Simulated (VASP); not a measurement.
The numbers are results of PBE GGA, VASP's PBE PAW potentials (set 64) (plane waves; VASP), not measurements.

A VASP calculation is set up with these files.

**KPOINTS**
```
K-points
0
G
12 12 1
0 0 0
```

### INCAR
```
SYSTEM = PbI2 monolayer
PREC = Normal
ENCUT = 400
EDIFF = 1E-6
NELM = 100
ALGO = Normal
LREAL = .FALSE.
LASPH = .TRUE.
ISMEAR = 0
SIGMA = 0.05
GGA = PE
LMAXMIX = 4
LWAVE = .TRUE.
LCHARG = .FALSE.
NELMIN = 4
LVHAR = .TRUE.
LORBIT = 11
```

### POSCAR
```
PbI2 monolayer
1
    4.6746009814     0.0000000000     0.0000000000
   -2.3373004907     4.0483233033    -0.0000000000
    0.0000000000    -0.0000000000    21.3562527271
I Pb
2 1
Direct
  0.6666670000   0.3333330000   0.4131556038
  0.3333330000   0.6666670000   0.5868443962
  0.0000000000   0.0000000000   0.5000000000
```

POTCAR, in this order: I Pb_d (PBE.64 set). Program: vasp_std. Read from the step before: WAVECAR.

Output of the run:

OSZICAR:
```
       N       E                     dE             d eps       ncg     rms          rms(c)
DAV:   1    -0.861288451206E+01   -0.86129E+01   -0.41151E-04   700   0.197E-01    0.201E-02
DAV:   2    -0.861287329553E+01    0.11217E-04   -0.18892E-05   750   0.251E-02    0.503E-03
DAV:   3    -0.861286745504E+01    0.58405E-05   -0.82727E-06   714   0.124E-02    0.326E-03
DAV:   4    -0.861286405930E+01    0.33957E-05   -0.17856E-06   686   0.631E-03    0.104E-03
DAV:   5    -0.861286311155E+01    0.94775E-06   -0.34427E-07   498   0.294E-03
   1 F= -.86128631E+01 E0= -.86128631E+01  d E =-.803708E-12
```

### OUTCAR
```
------------------------ aborting loop because EDIFF is reached ----------------------------------------
  FORCE on cell =-STRESS in cart. coord.  units (eV):
  Direction    XX          YY          ZZ          XY          YZ          ZX
  --------------------------------------------------------------------------------------
  Total       -0.0088712     -0.0088712      0.0174838     -0.0000000     -0.0000000      0.0000000
  in kB       -0.0351682     -0.0351682      0.0693108     -0.0000000     -0.0000000      0.0000000
  external PRESSURE =      -0.0003419 kB  Pullay stress =       0.0000000 kB
  volume of cell :      404.15
      direct lattice vectors                 reciprocal lattice vectors
     4.674600981  0.000000000  0.000000000     0.213922002  0.123507922  0.000000000
    -2.337300491  4.048323303  0.000000000     0.000000000  0.247015845  0.000000000
     0.000000000  0.000000000 21.356252727     0.000000000  0.000000000  0.046824694
  FREE ENERGIE OF THE ION-ELECTRON SYSTEM (eV)
  ---------------------------------------------------
  free  energy   TOTEN  =        -8.6128631115 eV

  energy  without entropy=       -8.6128631115  energy(sigma->0) =       -8.61286311

 total charge

# of ion       s       p       d       tot
------------------------------------------
    1        1.512   2.767   0.009   4.287
    2        1.512   2.767   0.009   4.287
    3        1.499   0.464   9.835  11.798
--------------------------------------------------
tot          4.522   5.998   9.852  20.372
```
(Selected blocks of OUTCAR.)

The cell is a sheet with vacuum, built from PbI2 (1T layered).
